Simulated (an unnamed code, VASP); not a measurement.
## Two plane-wave programs on HfAl3O4

```xyz
8
Lattice="-3.1111 3.1111 3.1111 3.1111 -3.1111 3.1111 3.1111 3.1111 -3.1111" Properties=species:S:1:pos:R:3 pbc="T T T"
Hf    0.0000    0.0000    0.0000
Al    3.1111    0.0000    0.0000
Al    0.0000    3.1111    0.0000
Al    0.0000    0.0000    3.1111
O     1.5555    1.5555    1.5555
O     1.5555    1.5555   -1.5555
O     1.5555   -1.5555    1.5555
O    -1.5555    1.5555    1.5555
```

Alike in both runs: task relaxation of cell and atoms; functional PBE; k mesh 4 × 4 × 4; occupations gaussian, width 0.1 eV; no spin polarisation.

|  | VASP | unnamed code |
| --- | --- | --- |
| version | VASP 6.6.1 | unnamed code |
| potentials or method | VASP PAW PBE potentials, release 64 (Hf_pv, Al, O) | scalar-relativistic, plane waves, PAW |
| plane-wave cutoff (eV) | 600 | 420 |
| valence electrons in the cell | 43 | 59 |

|  | VASP | unnamed code | unnamed code less VASP |
| --- | --- | --- | --- |
| gap on the k mesh at the Fermi level, each at its own relaxed structure (eV) | none | none | - |
| relaxed volume (Å³/atom) | 10.88 | 10.96 | +0.075 |
| relaxed cell length with the largest relative difference (Å) | 4.836 | 4.847 | +0.0110 |
| energy change over the relaxation (meV/atom) | -412 | -394 | +18.1 |

A gap of «none» marks a metal or a gap that the smearing closes. The two sets of potentials don't hold the same shells in valence.

Caveats: the volume moved by over 15 % (VASP); an odd number of electrons without spin polarisation forces a metal; a magnetic or distorted state may lie lower. The runs have no spin-orbit coupling, so splittings on Hf are missing.

Run times:

|  | VASP | unnamed code |
| --- | --- | --- |
| wall time | not given | 16 s |
| run on | 1 core | 1 thread |
| processor | Intel Xeon Platinum 8559C (Emerald Rapids) | Arm Neoverse V1 |
| launch command | `mpirun -np 1 vasp_std > vasp.out` | `dft run input.yaml --threads 1 --pin off --max-ram 2048MiB --backend cpu --events-out ev --progress --plain --runs-dir out` |

Each run was timed once on a shared host, so it is rough. The unnamed code's time covers its whole relaxation, of 7 steps. The unnamed code was a development build.
